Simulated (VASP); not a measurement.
Level of theory: PBE GGA + U (Dudarev) with spin-orbit coupling, VASP's PBE PAW potentials (set 64) (plane waves; VASP).

A VASP calculation is set up with these files.

### INCAR
```
! general
SYSTEM      =  NiO
PREC        =  Accurate
ENCUT       =  520
LREAL       =  F
LASPH       =  T
ISYM        =  2
NBANDS      =  44
ICHARG      =  11

! electronic loop
EDIFF       =  1E-7
NELM        =  100
ALGO        =  Normal
LMAXMIX     =  4

! smearing
ISMEAR      =  -5

! functional
GGA         =  PE
GGA_COMPAT  =  F

! spin
MAGMOM      =  0 0 1.8 0 0 1.8 0 0 0.2 0 0 0.2
LSORBIT     =  T
SAXIS       =  0 0 1

! DFT+U
LDAU        =  T
LDAUTYPE    =  2
LDAUL       =  2 -1
LDAUU       =  6.2 0
LDAUJ       =  0 0
LDAUPRINT   =  1

! output
LWAVE       =  F
LCHARG      =  F
LORBIT      =  11

! other
LORBMOM     =  T
```

File POSCAR:
```
NiO
1
    4.1974165594     2.0986771522     2.0986771522
    2.0986771522     4.1974165594     2.0986771522
    2.0986771522     2.0986771522     4.1974165594
Ni O
2 2
Direct
  0.0000000000   0.0000000000   0.0000000000
  0.5000000000   0.5000000000   0.5000000000
  0.2500000000   0.2500000000   0.2500000000
  0.7500000000   0.7500000000   0.7500000000
```

File KPOINTS:
```
K-points
0
Gamma
  10 10 10
```

POTCAR, in this order: Ni O (PBE.64 set). Program: vasp_ncl. Read from the step before: CHGCAR.

The resulting files:

OSZICAR:
```
       N       E                     dE             d eps       ncg     rms          rms(c)
DAV:   1     0.311742965962E+03    0.31174E+03   -0.14993E+04 44648   0.202E+03
DAV:   2     0.296814835394E+02   -0.28206E+03   -0.26105E+03 44748   0.468E+02
DAV:   3    -0.181525591483E+02   -0.47834E+02   -0.44974E+02 49808   0.189E+02
DAV:   4    -0.203001140607E+02   -0.21476E+01   -0.21337E+01 52440   0.422E+01
DAV:   5    -0.203410132871E+02   -0.40899E-01   -0.40843E-01 59672   0.552E+00
DAV:   6    -0.203421975666E+02   -0.11843E-02   -0.11839E-02 52972   0.842E-01
DAV:   7    -0.203422755785E+02   -0.78012E-04   -0.78009E-04 66412   0.184E-01
DAV:   8    -0.203422760481E+02   -0.46959E-06   -0.46959E-06 53288   0.169E-02
DAV:   9    -0.203422760552E+02   -0.70659E-08   -0.70616E-08 39184   0.204E-03
   1 F= -.20342276E+02 E0= -.20342276E+02  d E =0.000000E+00  mag=     0.0000     0.0000     4.0000
```

**OUTCAR**
```



 magnetization (x)

# of ion       s       p       d       tot
------------------------------------------
    1       -0.000   0.000   0.000  -0.000
    2       -0.000   0.000   0.000  -0.000
    3       -0.000   0.000   0.000   0.000
    4       -0.000   0.000   0.000   0.000
--------------------------------------------------
tot         -0.000   0.000   0.000  -0.000

 magnetization (y)

# of ion       s       p       d       tot
------------------------------------------
    1        0.000   0.000   0.000   0.000
    2        0.000   0.000   0.000   0.000
    3       -0.000   0.000   0.000   0.000
    4       -0.000   0.000   0.000   0.000
--------------------------------------------------
tot          0.000   0.000   0.000   0.000

 magnetization (z)

# of ion       s       p       d       tot
------------------------------------------
    1        0.011   0.013   1.799   1.824
    2        0.011   0.013   1.799   1.824
    3        0.017   0.152   0.000   0.169
    4        0.017   0.152   0.000   0.169
--------------------------------------------------
tot          0.057   0.330   3.599   3.986

 orbital moment (x)

 # of ion     p       d       tot
 ----------------------------------------
  1        -0.000   0.000   0.000
  2        -0.000   0.000   0.000
  3        -0.000   0.000  -0.000
  4        -0.000   0.000  -0.000

 orbital moment (y)

 # of ion     p       d       tot
 ----------------------------------------
  1        -0.000   0.000   0.000
  2        -0.000   0.000   0.000
  3        -0.000   0.000  -0.000
  4        -0.000   0.000  -0.000

 orbital moment (z)

 # of ion     p       d       tot
 ----------------------------------------
  1        -0.000   0.045   0.045
  2        -0.000   0.045   0.045
  3        -0.001   0.000  -0.001
  4        -0.001   0.000  -0.001

 Ion:    1  E_soc:     -0.0102748

 Ion:    2  E_soc:     -0.0102748

 Ion:    3  E_soc:     -0.0001530

 Ion:    4  E_soc:     -0.0001530
```
(Selected blocks of OUTCAR.)

File OUTCAR:
```
 val. band max:        6.6060185008   @ k =   0.5000   0.5000   0.0000

 cond. band min:       9.1508126286   @ k =   0.0000   0.0000   0.0000



 k-point     1 :       0.0000    0.0000    0.0000
  band No.  band energies     occupation
      1     -12.1341      1.00000
      2     -11.8314      1.00000
      3     -10.7285      1.00000
      4     -10.4093      1.00000
      5      -0.9733      1.00000
      6      -0.6894      1.00000
      7      -0.6698      1.00000
      8      -0.5212      1.00000
      9       0.4809      1.00000
     10       0.4846      1.00000
     11       1.5615      1.00000
     12       1.6121      1.00000
     13       1.6480      1.00000
     14       2.0909      1.00000
     15       2.1029      1.00000
     16       2.5607      1.00000
     17       2.5646      1.00000
     18       2.6017      1.00000
     19       2.6192      1.00000
     20       2.6477      1.00000
     21       3.5004      1.00000
     22       4.3800      1.00000
     23       4.6503      1.00000
     24       4.6696      1.00000
     25       5.2208      1.00000
     26       5.2372      1.00000
     27       5.2554      1.00000
     28       5.5658      1.00000
     29       5.5819      1.00000
     30       5.5966      1.00000
     31       6.5974      1.00000
     32       6.6059      1.00000
     33       9.1508      0.00000
     34       9.1511      0.00000
     35       9.2547      0.00000
     36       9.6005      0.00000
     37      11.4481      0.00000
     38      11.4500      0.00000
     39      13.3186      0.00000
     40      13.4902      0.00000
     41      17.6190      0.00000
     42      18.0703      0.00000
     43      21.4561      0.00000
     44      21.5563      0.00000

 k-point     2 :       0.1000   -0.0000   -0.0000
  band No.  band energies     occupation
      1     -12.0298      1.00000
      2     -11.7253      1.00000
      3     -10.7402      1.00000
      4     -10.3788      1.00000
      5      -0.8251      1.00000
...
```

The density is held fixed in this step, so its total energy is a non-self-consistent estimate, and its stress and forces are not correct. Moments are given in the frame of SAXIS.

The compound is rock salt NiO in the four-atom cell that can hold AFM-II order. The state run here is ferromagnetic, with both Ni moments parallel, and not the antiferromagnetic ground state of NiO, so the gap and moments belong to the ferromagnetic order. It was relaxed first.
